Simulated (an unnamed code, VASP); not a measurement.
# Cross-check of RbZnH3 between VASP and the unnamed code

One calculation is typed for both programs; each brings its own data sets. How far apart do they land? The cell is generated by rule, not measured, and may not be a known phase. The cell is taken from a series of runs on this material, whose earlier steps may have relaxed, scaled, displaced or heated it; both programs get it as it stands.

Calculated with the unnamed code; plane waves, with VASP 6.6.1 beside it; PBEsol.

The structure was built from a prototype and need not be the compound's stable phase.

**1. The starting structure**

The structure is tetragonal, space group P4/mbm (No. 127). The conventional cell has a = 5.632 Å, b = 5.632 Å, c = 3.938 Å, α = 90.00°, β = 90.00°, γ = 90.00°. Nearest to Rb lie 12 H at 2.82 Å. Zn has 4 H at 1.70 to 1.97 Å nearest. Nearest to H lie 2 Zn at 1.70 to 2.28 Å and 6 H at 2.60 to 2.85 Å and 4 Rb at 2.82 Å. H has 2 Zn at 1.97 Å and 4 H at 2.60 Å and 4 Rb at 2.82 Å nearest. Farther neighbours are not listed.

**2. The unnamed code: zone-centre phonons, PBEsol**

The unnamed code runs on its PAW soft_1 files.

Second derivatives magnify differences that forces hide, and they need a tight electronic threshold.

input.yaml reads:

```yaml
crystal:
  lattice:
    - [5.6315236608, 0.0, 0.0]
    - [0.0, 5.6315236608, 0.0]
    - [0.0, 0.0, 3.9383181294]
  atoms:
    - { symbol: Rb, position: [0.5, 0.5, 0.0] }
    - { symbol: Rb, position: [0.0, 0.0, 0.0] }
    - { symbol: Zn, position: [0.0, 0.5, 0.5] }
    - { symbol: Zn, position: [0.5, 0.0, 0.5] }
    - { symbol: H, position: [0.2869042148, 0.2130957852, 0.5] }
    - { symbol: H, position: [0.7130957852, 0.7869042148, 0.5] }
    - { symbol: H, position: [0.2130957852, 0.7130957852, 0.5] }
    - { symbol: H, position: [0.7869042148, 0.2869042148, 0.5] }
    - { symbol: H, position: [0.0, 0.5, 0.0] }
    - { symbol: H, position: [0.5, 0.0, 0.0] }
kpoints:
  mp_grid: { grid: [6, 6, 8] }
hamiltonian:
  xc: pbesol
  pseudopotentials: { kind: paw, paw: { folder: soft_1 }, xc_functional: pbe }
scf:
  occupations: { method: fixed }
output:
  eigenvalues: true
phonons:
  method: dfpt
  dielectric: true
  rigid_motions: translations
```

On the command line:

```sh
$ dft run input.yaml --threads 4 --pin off --max-ram 16384MiB --backend cpu --events-out ev --progress --plain --runs-dir out
```

Numbers of over 12 decimals in the logs are rounded to 6 here.

The program printed:

```text
Engine: dft, aarch64-unknown-linux-gnu
Pseudopotentials: kind: paw
Pseudopotential: Rb, paw, valence charge 9, recommended cutoff 420 eV (normal), soft_1/Rb.paw
Pseudopotential: Zn, paw, valence charge 12, recommended cutoff 420 eV (normal), soft_1/Zn.paw
Pseudopotential: H, paw, valence charge 1, recommended cutoff 420 eV (normal), soft_1/H.paw
Functional definition: PBEsol
  exchange = pbesol_x
  correlation = pbesol_c
Crystal: 10 atoms, lattice volume = 124.900 Å³
Basis set: ecut = 420 eV, 2457 PW (Γ), exchange–correlation on 80×80×54 points (8 copies of the dense FFT grid, shifted against one another)
Bands: 34, of which v1, the nominal top of the filled ones, is band 24 counted from 1 (23 counted from 0)
Symmetry: 16 space group operations
k-points: 148 of 288 (irreducible under 1 space group operation, time reversal used)
Non-local potential: Rb, projectors of the file, l = 0: 3, l = 1: 2, l = 2: 2
Non-local potential: Zn, projectors of the file, l = 0: 2, l = 1: 2, l = 2: 3, l = 3: 1
Non-local potential: H, projectors of the file, l = 0: 2, l = 1: 1
PAW form: soft (Blöchl's): semilocal exchange-correlation on the pseudo side does not see the compensation charge
PAW frozen core: Rb, regenerated for the run's functional, and the local potential with it (the file was generated under x = pbe(κ = 0.804, μ = 0.219515), c = pbe(β = 0.066725))
PAW frozen core: Zn, regenerated for the run's functional, and the local potential with it (the file was generated under x = pbe(κ = 0.804, μ = 0.219515), c = pbe(β = 0.066725))
PAW one-centre angular grid: Rb, 110 points (default); XC on 64 Gauss nodes
PAW one-centre angular grid: Zn, 590 points (default); XC on 64 Gauss nodes
PAW one-centre angular grid: H, 110 points (default); XC on 64 Gauss nodes
Initial density: superposition of atomic densities (chi_scale 0.1, normalization cell, long waves kept (reshape's long-wave potential 0.00 eV rms))
Initial wavefunctions: pseudopotential atomic-orbital guess
Functional: x = pbesol(κ = 0.804, μ = 0.123457), c = pbesol(β = 0.046)
SCF iter   1: F=—  HF=-13094.235722 eV  |F-HF|=—  |Δ(HF+E_count)|=         —  Δρ=1.23e-1  dr2=1.49e1  ethr=3.10e-3  ⟨swp⟩=4.7  Hψ=21130  notcnv=0  defer=1065
preconditioner: auto → Resta (q_TF=auto, 2.326 Å⁻¹)  ε∞=5.3  [insulator: Δε(μ)=0.419 eV  Ē_g=10.568 eV  n_scr=30 (ndim 8)  ℏωp=22.0 eV  f_vac=0.000  ε∞_Penn≈5.3]
SCF iter   2: F=—  HF=-13091.295243 eV  |F-HF|=—  |Δ(HF+E_count)|=    2.94e0  Δρ=5.83e-2  dr2=1.83e0  ethr=3.10e-3  ⟨swp⟩=3.0  Hψ=12223  notcnv=0  defer=1060
SCF iter   3: F=—  HF=-13090.339834 eV  |F-HF|=—  |Δ(HF+E_count)|=   9.55e-1  Δρ=1.82e-2  dr2=5.01e-1  ethr=3.10e-3  ⟨swp⟩=2.0  Hψ=9322  notcnv=0  defer=764
SCF iter   4: F=—  HF=-13090.230104 eV  |F-HF|=—  |Δ(HF+E_count)|=   1.10e-1  Δρ=6.76e-3  dr2=3.25e-2  ethr=1.04e-3  ⟨swp⟩=2.2  Hψ=8795  notcnv=0  defer=1150
SCF iter   5: F=—  HF=-13090.246961 eV  |F-HF|=—  |Δ(HF+E_count)|=   1.69e-2  Δρ=3.50e-3  dr2=7.91e-3  ethr=6.77e-5  ⟨swp⟩=3.0  Hψ=7399  notcnv=0  defer=1180
SCF iter   6: F=—  HF=-13090.245519 eV  |F-HF|=—  |Δ(HF+E_count)|=   1.44e-3  Δρ=7.43e-4  dr2=4.76e-4  ethr=1.65e-5  ⟨swp⟩=2.0  Hψ=8522  notcnv=0  defer=1172
SCF iter   7: F=—  HF=-13090.245403 eV  |F-HF|=—  |Δ(HF+E_count)|=   1.16e-4  Δρ=1.99e-4  dr2=2.70e-5  ethr=9.92e-7  ⟨swp⟩=2.0  Hψ=7077  notcnv=0  defer=1066
SCF iter   8: F=—  HF=-13090.245397 eV  |F-HF|=—  |Δ(HF+E_count)|=   5.71e-6  Δρ=6.29e-5  dr2=2.97e-6  ethr=5.63e-8  ⟨swp⟩=2.0  Hψ=5840  notcnv=0  defer=635
SCF iter   9: F=—  HF=-13090.245396 eV  |F-HF|=—  |Δ(HF+E_count)|=   1.08e-6  Δρ=1.31e-5  dr2=1.26e-7  ethr=6.18e-9  ⟨swp⟩=2.0  Hψ=6172  notcnv=0  defer=603
SCF iter  10: F=—  HF=-13090.245396 eV  |F-HF|=—  |Δ(HF+E_count)|=   2.39e-8  Δρ=4.48e-7  dr2=1.66e-10  ethr=2.63e-10  ⟨swp⟩=2.0  Hψ=6837  notcnv=0  defer=603
SCF iter  11: F=-13090.245396 eV  HF=-13090.245396 eV  |F-HF|=1.46e-11  |Δ(HF+E_count)|=  7.20e-10  Δρ=2.51e-7  dr2=3.39e-11  ethr=1.00e-12  ⟨swp⟩=15.6  Hψ=38738  notcnv=0
SCF 1 converged in 11 iterations: F = -13090.245396 eV  dr2 = 3.39e-11
  greatest PAW one-centre occupation: 0.985 electrons in one spin orbital (limit 2), on the Zn atom at site 3 (counted from 0), in its partial waves of l = 2
NSCF: frozen V_eff on 7 k-points
DFPT response loops at Γ: preconditioner auto → Resta (q_TF=auto, 2.326 Å⁻¹)  ε∞=11.7 (no band partly filled); β = 1.00, the filter's whole step (`scf.mixing.beta` (0.50) is not read by the response loops at its default; to damp them type it under 1.00, their step now; it binds the ground state too); Broyden in place of MSR1
── the response to a field inside a basis, on 8×8×10 k-points: an SCF that follows is theirs, and a resumed run solves both again ──
Bands: 25, of which v1, the nominal top of the filled ones, is band 24 counted from 1 (23 counted from 0)
k-points: 50 of 640
[...]
WARN: field response: ε∞ stands inside a basis, on 8×8×10 points; the force constants stand on the 6×6×8 k-mesh, whose period is 12.79 times the interband length at k = (-0.5000, -0.5000, 0.0000), direct gap 2.660 eV, under 14: take them and everything formed from them as unconverged, and compare with a denser kpoints.mp_grid
SCF converged after 11 iterations
Free energy (F): -13090.245396 eV
Harris-Foulkes:  -13090.245396 eV  (|F-HF|=1.46e-11)
Internal energy: -13090.245396 eV  (E = F + TS)
E sigma→0 (E₀):  -13090.245396 eV
Fermi energy:    6.128719 eV
--- Per-component energies (eV) ---
  E_band       = -133.092682
  E_kinetic    = 736.584829
  E_local      = -5288.654805  (includes V_loc(G=0)·N_el)
  E_nonlocal   = 2020.293286
  E_hartree    = 1875.115461
  E_xc         = -454.495454
  E_vxc        = -429.701252  (∫ρ·V_xc dr)
  E_paw        = -8867.684216  (= ΣΔE_a)
  E_vpaw       = -921.839939  (= ΣTr[D̂ρ^β])
  E_aug_tail   = -0.005466  (compensation charges beyond the density's cutoff)
  E_ewald      = -3113.241086
  E_core_change = 1.842054  (= ΣΔE_core)
  E_smearing   = -0.000000  (= −TS)
  E_closure    = -0.000000  (closes the sum)
  Σ components = -13090.245396   (vs F -13090.245396, Δ=0.00e0)
--- Band table (eV; the first three rows and the last of 148) ---
  k-point 0: bands = [... 20 lower, 2.7087, 2.7087, 5.4772, 5.5517, 8.9161, 9.7297, 9.7297, 9.8901, ... 6 higher]
  k-point 1: bands = [... 20 lower, 2.5949, 2.5949, 5.0201, 5.5274, 8.4256, 9.2835, 9.6151, 9.6151, ... 6 higher]
  k-point 2: bands = [... 20 lower, 2.3240, 2.3240, 3.9039, 5.1456, 7.1536, 9.3389, 9.3389, 10.2925, ... 6 higher]
  k-point 147: bands = [... 20 lower, 2.7205, 2.7205, 2.9434, 2.9434, 8.9801, 8.9801, 10.2075, 10.2075, ... 6 higher]
--- Phonons (Γ-DFPT): 8 representative perturbations + reference, on 148 of 288 k-points (Σ response iterations 27) ---
  k mesh reduced under 1 symmetry operation, with k and −k counted as one. Each operation leaves every solved perturbation unchanged. A smaller set is not considered because the run solves the response to a homogeneous field
  ASR residual: 5.771e-4 → 0.000e0 eV/Å²; symmetrization residual: 1.156e-6 eV/Å²
  ASR residual per site (eV/Å²): 5.77e-4 5.77e-4 1.65e-4 1.65e-4 1.74e-5 1.74e-5 1.74e-5 1.74e-5 1.74e-5 1.74e-5
  Γ frequencies (cm⁻¹): -183.11 -136.04 -76.20 -76.20 0.00 0.00 0.00 100.05 122.96 122.96 151.96 151.96 273.93 386.06 619.41 636.22 636.22 672.52 672.52 786.18 786.18 812.27 830.05 830.05 949.10 994.15 1040.76 1226.24 1226.24 1278.25
  ε∞ (high-frequency dielectric tensor):
        5.996929     0.000000     0.000000
        0.000000     5.996929     0.000000
        0.000000     0.000000     7.051809
  softest optical mode at Γ: -183.11 cm⁻¹; the repairs (sum rule, projections) moved no ω² at Γ by more than (3.77 cm⁻¹)²
  Born effective charges Z* (e; rows j = field, columns β = displacement):
    site 0:
         0.92755    0.00108    0.00000
        -0.00108    0.92755    0.00000
         0.00000    0.00000    0.74477
    site 1:
         0.92755   -0.00108    0.00000
         0.00108    0.92755    0.00000
         0.00000    0.00000    0.74477
    site 2:
         2.14175   -0.20769    0.00000
        -0.20769    2.14175    0.00000
         0.00000    0.00000    2.88346
    site 3:
         2.14175    0.20769    0.00000
         0.20769    2.14175    0.00000
         0.00000    0.00000    2.88346
    site 4:
        -1.09566    0.34666    0.00000
         0.34666   -1.09566    0.00000
         0.00000    0.00000   -0.93619
    site 5:
        -1.09566    0.34666    0.00000
         0.34666   -1.09566    0.00000
         0.00000    0.00000   -0.93619
    site 6:
        -1.09566   -0.34666    0.00000
        -0.34666   -1.09566    0.00000
         0.00000    0.00000   -0.93619
    site 7:
[...]
site 8:
[...]
site 9:
[...]
Z* charge neutrality: 2.248e-3 e pre-enforcement
  solved inside a basis spanned on kpoints, on 8×8×10 k-points, its susceptibility summed on 10×10×12: ε∞ is read to err by 2.4e-2, Z* by 1.6e-2 e (field_mesh: kpoints solves on kpoints); Z* is corrected for what the basis lacks
  optical modes at Γ without the LO–TO term, one row a degenerate level:
      ω (cm⁻¹)  modes    IR ((D/Å)²/amu)
[...]
optical modes at Γ + LO–TO along q̂ = [1.0000, 0.0000, 0.0000]:
      ω (cm⁻¹)  modes    IR ((D/Å)²/amu)
[...]
optical modes at Γ + LO–TO along q̂ = [0.0000, 1.0000, 0.0000]:
      ω (cm⁻¹)  modes    IR ((D/Å)²/amu)
[...]
optical modes at Γ + LO–TO along q̂ = [0.0000, 0.0000, 1.0000]:
      ω (cm⁻¹)  modes    IR ((D/Å)²/amu)
[...]
786.18      2             0.0000
        812.27      1             0.0000
        830.05      2             5.7973
        949.10      1             0.0000
       1001.83      1            14.0175
       1040.76      1             0.0000
       1226.24      2            86.4666
       1278.25      1             0.0000
```

The job ended after 3 min (4 threads of Arm Neoverse V2, shared host; peak memory 2.6 GiB).

(Continued in part 2 of 3.)

[Lines on the potential files, build, host, timing and source positions are cut from VASP's logs without a mark.]

[Logs are printed without paths, hosts, clocks, repeated set-up lines and the standing remarks that a program may print on its own settings, such as how far it seeks lower states.]

[Hosts, paths, dates, database ids (printed as entryN), source tags and the programs' standing remarks are cut or masked in the printed files.]

[VASP runs that did not converge can be left out without a line of their own.]
